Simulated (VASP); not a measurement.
Consider the following.

```
Zn
1.0
    1.33565    -2.31342     0.00000
    1.33565     2.31342     0.00000
    0.00000     0.00000     4.85334
Zn
2
Direct
  0.33333   0.66667   0.25000
  0.63859   0.30526   0.75000
```

Method: PBE GGA, VASP's PBE PAW potentials (set 64) (plane waves; VASP). Numerical set-up: 480 eV cut-off, 14×14×8 Γ-centred mesh, first-order Methfessel-Paxton smearing of 0.10 eV, potentials Zn.

Predict the energy per atom (σ→0), band gap (on the k-mesh) with the smallest direct gap where there is one.

* **band gap (on the k-mesh)**: none (metal, semimetal or under 0.01 eV)
* **energy per atom (σ→0)**: -1.105 eV/atom

Total energies compare only between runs with the same potentials, cut-off and functional.

The compound is Zn in the hcp structure. This cell was strained or had an atom moved on purpose.
